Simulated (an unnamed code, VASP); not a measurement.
# Cross-check of SnSeS (1T-SnSSe, 1 layer) between VASP and the unnamed code, part 2 of 2

One calculation is typed for both programs; each brings its own data sets. How far apart do they land? Of the first pair: The structure shown is the start of the unnamed-code relaxation below; VASP solves that cell, so the two are compared at the walk's first step.

VASP 6.6.1 and the unnamed code.

So far: The starting structure; the unnamed code: relaxation, PBE; VASP: single point, PBE, start cell, pair 1.

## (3) VASP: single point, PBE, start cell, pair 1 (continued)

Level of this step: PBE; plane waves and PAW (Se, Sn_d, S) (VASP).

Numbers of over 12 decimals in the logs are rounded to 6 here.

OUTCAR, selected parts (step 3):

```text
ion  position               nearest neighbor table
   1  0.667  0.333  0.446-   2 2.47   2 2.47   2 2.47
   2  0.000  0.000  0.507-   3 2.36   3 2.36   3 2.36   1 2.47   1 2.47   1 2.47
   3  0.333  0.667  0.554-   2 2.36   2 2.36   2 2.36

  LATTYP: Found a hexagonal cell.
 ALAT       =     3.7850000000
 C/A-ratio  =     5.0324626156

 Subroutine GETGRP returns: Found  6 space group operations
 (whereof  6 operations were pure point group operations)

The static configuration has the point symmetry C_3v.

 Found     19 irreducible k-points:

   k-points           NKPTS =     19   k-points in BZ     NKDIM =     19   number of bands    NBANDS=     19

   dimension x,y,z NGX =    28 NGY =   28 NGZ =  126
   dimension x,y,z NGXF=    56 NGYF=   56 NGZF=  252

   ENCUT  =  400.0 eV  29.40 Ry    5.42 a.u.   6.17  6.17 31.06*2*pi/ulx,y,z

   NELECT =      26.0000    total number of electrons

 k-points in reciprocal lattice and weights: Automatic mesh
   0.00000000  0.00000000  0.00000000       0.007
   0.08333333 -0.00000000  0.00000000       0.042
   0.16666667 -0.00000000  0.00000000       0.042
   0.25000000 -0.00000000  0.00000000       0.042
   0.33333333 -0.00000000  0.00000000       0.042
   0.41666667 -0.00000000  0.00000000       0.042
   0.50000000 -0.00000000  0.00000000       0.021
   0.08333333  0.08333333  0.00000000       0.042
   0.16666667  0.08333333  0.00000000       0.083
[...]
0.33333333  0.25000000  0.00000000       0.083
   0.33333333  0.33333333  0.00000000       0.014

 dipolmoment           0.000000      0.000000     -0.012114 electrons x Angstroem

 average (electrostatic) potential at core
       1 -60.1213       2-109.6574       3 -93.7017

 E-fermi :  -1.9819

 k-point     1 :       0.0000    0.0000    0.0000
  band No.  band energies     occupation
    ...
      9      -5.3125      2.00000
     10      -5.3125      2.00000
     11      -4.1970      2.00000
     12      -4.1970      2.00000
     13      -3.7123      2.00000
     14      -1.4116      0.00002
     15       0.3641      0.00000
     16       1.7472      0.00000
     17       1.7472      0.00000
     18       2.6332      0.00000
    ...

 k-point     2 :       0.0833   -0.0000    0.0000
  band No.  band energies     occupation
    ...
      9      -5.8855      2.00000
     10      -5.6745      2.00000
     11      -4.4745      2.00000
     12      -3.9095      2.00000
     13      -3.2862      2.00000
     14      -0.9308      0.00000
     15       0.5631      0.00000
     16       1.5997      0.00000
     17       1.9164      0.00000
     18       2.7238      0.00000
    ...

 k-point     3 :       0.1667   -0.0000    0.0000
  band No.  band energies     occupation
    ...
      9      -6.4012      2.00000
     10      -6.2906      2.00000
     11      -4.8033      2.00000
     12      -3.5149      2.00000
     13      -2.9506      2.00000
     14      -0.3279      0.00000
     15       0.8206      0.00000
     16       2.0725      0.00000
     17       2.4379      0.00000
     18       2.8416      0.00000
    ...

  Total       14.9886776     14.9886762     10.6429411     -0.0000000     -0.0000000      0.0000000
  in kB      101.6166984    101.6166889     72.1545002     -0.0000000     -0.0000000      0.0000000
  external PRESSURE =      91.7959625 kB  Pullay stress =       0.0000000 kB

  energy-cutoff  :      400.00
  volume of cell :      236.32
      direct lattice vectors                 reciprocal lattice vectors
     3.785000000  0.000000000  0.000000000     0.264200793  0.152536406  0.000000000
    -1.892500000  3.277906000  0.000000000     0.000000000  0.305072812  0.000000000
     0.000000000  0.000000000 19.047871000     0.000000000  0.000000000  0.052499306

 POSITION                                       TOTAL-FORCE (eV/Angst)
 -----------------------------------------------------------------------------------
      1.89250      1.09263      8.50000         0.000000      0.000000     -5.249840
      0.00000      0.00000      9.65344         0.000000     -0.000000      0.088219
      0.00000      2.18527     10.54787        -0.000000     -0.000000      5.161621
 -----------------------------------------------------------------------------------
    total drift:                               -0.000000     -0.000049      0.000976

  FREE ENERGIE OF THE ION-ELECTRON SYSTEM (eV)
  ---------------------------------------------------
  free  energy   TOTEN  =        -9.7769947678 eV

  energy  without entropy=       -9.7769945503  energy(sigma->0) =       -9.77699466

 vacuum level on the upper side and lower side of the slab         3.140         3.317

 total charge
# of ion       s       p       d       tot
------------------------------------------
    1        1.477   2.511   0.052   4.040
    2        1.035   1.326  10.297  12.658
    3        1.358   2.501   0.000   3.859
--------------------------------------------------
tot          3.870   6.338  10.349  20.558

[... 3 further parts left out ...]
```

## (4) Differences

Known differences besides the potentials themselves: the data sets hold 36 valence electrons in the unnamed code (on its default PAW (the set named soft_2) files) and 26 in VASP; the cutoff is 420 eV in the unnamed code and 400 eV in VASP. Total energies have different zeros and are not compared.

Forces (eV/Å; atoms numbered as in POSCAR):

```
atom       unnamed x, y, z          VASP x, y, z
 Se1  0.000, 0.000, -5.232  0.000, 0.000, -5.250
 Sn2   0.000, 0.000, 0.066   0.000, 0.000, 0.088
  S3   0.000, 0.000, 5.166   0.000, 0.000, 5.162
```

The forces differ by 9.5 meV/Å r.m.s., which is 0.4 % of the r.m.s. force of 2.454 eV/Å (both taken over all components). Where the cell holds vacuum, a pressure given here is an average over it and none of the material.

## (5) the unnamed code: relaxation, PBE

This run makes the geometry at which the two programs are then compared.

The structure compared here is the end of the unnamed-code relaxation.

This is the run of step 2 again, met here at its other cell.

## (6) VASP: single point, PBE, cell relaxed in part, pair 2

The same cell, functional, mesh and smearing now go to VASP, with its own data sets.

The input, INCAR:

```
SYSTEM = SnSeS
PREC = Accurate
ENCUT = 500
EDIFF = 1E-06
NELM = 120
ISMEAR = -1
SIGMA = 0.05
LREAL = .FALSE.
ALGO = Normal
GGA = PE
NBANDS = 19
LORBIT = 11
LWAVE = .FALSE.
LCHARG = .FALSE.
ISIF = 2
LDIPOL = .TRUE.
IDIPOL = 3
DIPOL = 0.5 0.5 0.502
LVHAR = .TRUE.
LASPH = .TRUE.
GGA_COMPAT = .FALSE.
EFERMI = MIDGAP
NELMDL = -8
```

The input, POSCAR:

```
SnSeS
1.0
    3.7861280275      0.0000000000      0.0000000000
   -1.8930640137      3.2788830538      0.0000000000
    0.0000000000      0.0000000000     19.0478710200
Se Sn S
1 1 1
Direct
    0.6666666667      0.3333333333      0.4202411346
    0.0000000000      0.0000000000      0.5050350194
    0.3333333333      0.6666666667      0.5815229428
```

The input, KPOINTS:

```
Automatic mesh
0
Gamma
12 12 1
0 0 0
```

PAW data sets: Se, Sn_d and S (PBE family, release 64).

Launch:

```
$ mpirun -np 1 vasp_std
```

The log of the run:

```text
[... set-up lines as in an earlier step ...]
 entering main loop
       N       E                     dE             d eps       ncg     rms          rms(c)
DAV:   1     0.193751542977E+03    0.19375E+03   -0.11062E+04   762   0.111E+03
DAV:   2     0.966829730768E+01   -0.18408E+03   -0.18049E+03   931   0.247E+02
DAV:   3    -0.122357285447E+02   -0.21904E+02   -0.21794E+02   925   0.102E+02
DAV:   4    -0.128902765454E+02   -0.65455E+00   -0.65383E+00   960   0.207E+01
[...]
DAV:  22    -0.124969648112E+02   -0.17645E-05   -0.36873E-08   754   0.112E-03    0.146E-03
DAV:  23    -0.124969683288E+02   -0.35176E-05   -0.15253E-07   769   0.153E-03    0.705E-04
DAV:  24    -0.124969693133E+02   -0.98448E-06   -0.14157E-08   757   0.584E-04
   1 F= -.12496969E+02 E0= -.12496966E+02  d E =-.576402E-05
```

OUTCAR, selected parts (step 6):

```text
  Total       -0.0224598     -0.0224598      0.0039031     -0.0000000      0.0000000     -0.0000000
  in kB       -0.1521767     -0.1521767      0.0264452     -0.0000000      0.0000000     -0.0000000
  external PRESSURE =      -0.0926360 kB  Pullay stress =       0.0000000 kB

 POSITION                                       TOTAL-FORCE (eV/Angst)
 -----------------------------------------------------------------------------------
      1.89306      1.09296      8.00470        -0.000000     -0.000000     -0.009666
      0.00000      0.00000      9.61984         0.000000      0.000000      0.006155
     -0.00000      2.18592     11.07677         0.000000      0.000000      0.003511
 -----------------------------------------------------------------------------------
    total drift:                               -0.000000      0.000000      0.000176

  FREE ENERGIE OF THE ION-ELECTRON SYSTEM (eV)
  ---------------------------------------------------
  free  energy   TOTEN  =       -12.4969693133 eV

  energy  without entropy=      -12.4969635492  energy(sigma->0) =      -12.49696643

[... 1 part as in an earlier step ...]

[... 2 further parts left out ...]
[key lines of the parts left out:]
E-fermi :  -2.4587
```

## (7) Side by side

What differs besides the data sets and the points named for the pairs above, as far as they apply: the data sets hold 36 valence electrons in the unnamed code (on its default PAW (the set named soft_2) files) and 26 in VASP; the cutoff is 420 eV in the unnamed code and 500 eV in VASP; the unnamed code's pressure holds a Pulay correction, VASP's none. Total energies have different zeros and are not compared.

The two programs side by side:

```
              quantity  unnamed  VASP  difference
        pressure (GPa)    0.00  -0.01        0.00
gap on the k mesh (eV)   0.968  0.963      +0.004
```

The largest component of a force difference here is 11 meV/Å. A gap on the mesh is an upper bound, since the band edges may lie between its points. Where the cell holds vacuum, a pressure given here is an average over it and none of the material.

## (8) Results

```
r.m.s. force difference (single point, PBE, start cell, pair 1)                   : 0.39 % of the r.m.s. force
difference in gap on the k mesh (single point, PBE, cell relaxed in part, pair 2) : 0.0043 eV
```

**Reading.** The r.m.s. force difference is 0.39 % of the r.m.s. force (single point, PBE, start cell, pair 1), within the 3 % picked in this series as the mark of a large difference. The data sets hold unlike numbers of valence electrons (36 in the unnamed code and 26 in VASP), so part of the differences may come from the potentials. Such differences can come from data sets, numerical settings and the points named under the comparisons, not from the functional's error against experiment.

[Lines on the potential files, build, host, timing and source positions are cut from VASP's logs without a mark.]

[Logs are printed without paths, hosts, clocks, repeated set-up lines and the standing remarks that a program may print on its own settings, such as how far it seeks lower states.]

[Hosts, paths, dates, database ids (printed as entryN), source tags and the programs' standing remarks are cut or masked in the printed files.]

[VASP runs that did not converge can be left out without a line of their own.]
